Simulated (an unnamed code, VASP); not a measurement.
**Two plane-wave programs on Rb2Sc6Pb**

```xyz
9
Lattice="0.0000 5.3665 5.3665 5.3665 0.0000 5.3665 5.3665 5.3665 0.0000" Properties=species:S:1:pos:R:3 pbc="T T T"
Rb    2.6832    2.6832    2.6832
Rb    8.0497    8.0497    8.0497
Sc    3.0639    5.3665    5.3665
Sc    5.3665    3.0639    5.3665
Sc    7.6691    5.3665    5.3665
Sc    5.3665    7.6691    5.3665
Sc    5.3665    5.3665    3.0639
Sc    5.3665    5.3665    7.6691
Pb    0.0000    0.0000    0.0000
```

Alike in both runs: functional PBE; k mesh 6 × 6 × 6; no spin polarisation.

The unnamed code relaxed the structure, and its values are those at the end. VASP's run is a single point on that final structure, the one shown.

```csv
,VASP,unnamed code
version,VASP 6.6.1,unnamed code
potentials or method,"VASP PAW PBE potentials, release 64 (Rb_sv, Sc_sv, Pb_d)",PAW plane waves
plane-wave cutoff (eV),520,420
occupations,"fermi-dirac, width 0.1 eV",fermi-dirac
valence electrons in the cell,98,98
```

```csv
,VASP,unnamed code,unnamed code less VASP
pressure (GPa),0.0,0.0,-0.01
```

Spin-orbit coupling is left out, which matters for the levels of Pb.

Run times:

- unnamed code: 200 s of wall time on 2 threads of an Arm Neoverse N1, started by `dft run input.yaml --threads 2 --pin off --max-ram 3584MiB --backend cpu --events-out ev --progress --plain --runs-dir out`.

Each run was timed once on a host shared with other jobs, which can slow it. The unnamed code's time covers its whole relaxation, of 8 steps. The unnamed code was a development build.
